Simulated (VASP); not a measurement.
Set up this calculation in VASP 6.6.1, as the native input.

```yaml
Task: single point
Functional: r2SCAN
Potentials_or_basis: VASP PAW PBE potentials, release 64 (Sc_sv, B)
Cutoff: 520 eV
k_mesh: 10 × 10 × 6
Occupations: fermi-dirac, width 0.1 eV
Spin: no spin polarisation
Dipole_correction: no
Further_INCAR_settings: ALGO = Normal; EDIFF = 1e-06; NBANDS = 16
```

ScB2:

```xyz
3
Lattice="3.0585 0.0000 0.0000 -1.5293 2.6488 0.0000 0.0000 0.0000 3.4121" Properties=species:S:1:pos:R:3 pbc="T T T"
Sc    0.0000    0.0000    0.0000
B     0.0000    1.7658    1.7060
B     1.5293    0.8829    1.7061
```

The input as run:

POSCAR

```
ScB2
1.0
    3.0585379175      0.0000000000      0.0000000000
   -1.5292689587      2.6487715350      0.0000000000
    0.0000000000      0.0000000000      3.4121072285
Sc B
1 2
Direct
    0.0000000000      0.0000000000      0.0000000000
    0.3333333333      0.6666666667      0.4999939346
    0.6666666667      0.3333333333      0.5000060654
```

INCAR.step1

```
SYSTEM = ScB2
PREC = Accurate ; ENCUT = 520
ISMEAR = -1 ; SIGMA = 0.1
LREAL = .FALSE. ; LASPH = .TRUE.
NELM = 100 ; NBANDS = 16
GGA = PE ; ALGO = Normal
EDIFF = 1E-4 ; LWAVE = .TRUE.
LCHARG = .FALSE.
```

INCAR.step2

```
SYSTEM = ScB2
PREC = Accurate ; ENCUT = 520
EDIFF = 1E-6 ; ISMEAR = -1
SIGMA = 0.1 ; LREAL = .FALSE.
LASPH = .TRUE. ; NELM = 100
ALGO = Normal ; ISIF = 2
LWAVE = .FALSE. ; LCHARG = .FALSE.
METAGGA = R2SCAN ; LMIXTAU = .TRUE.
NBANDS = 16 ; ISTART = 1
```

KPOINTS

```
regular mesh
0
G
  10 10 6
  0 0 0
```

Potentials or basis: VASP PAW PBE potentials, release 64 (Sc_sv, B).

Run with:

```sh
$ cat potpaw_PBE.64/Sc_sv/POTCAR potpaw_PBE.64/B/POTCAR > POTCAR
$ cp INCAR.step1 INCAR
$ mpirun -np 1 vasp_std > vasp.out
$ cp INCAR.step2 INCAR
$ mpirun -np 1 vasp_std > vasp.out
```

Results of the run:

The pressure is 21.3 GPa and the band gap on the k mesh is zero (an odd number of electrons rules out a gap without spin polarisation).

Caveat: the cell stands under pressure; the PAW data sets were made with another functional, which shifts forces and pressure a little.

Wall time 2.3 min on 1 thread of Intel Xeon 8259CL, on a shared host, peak memory 0.17 GiB.
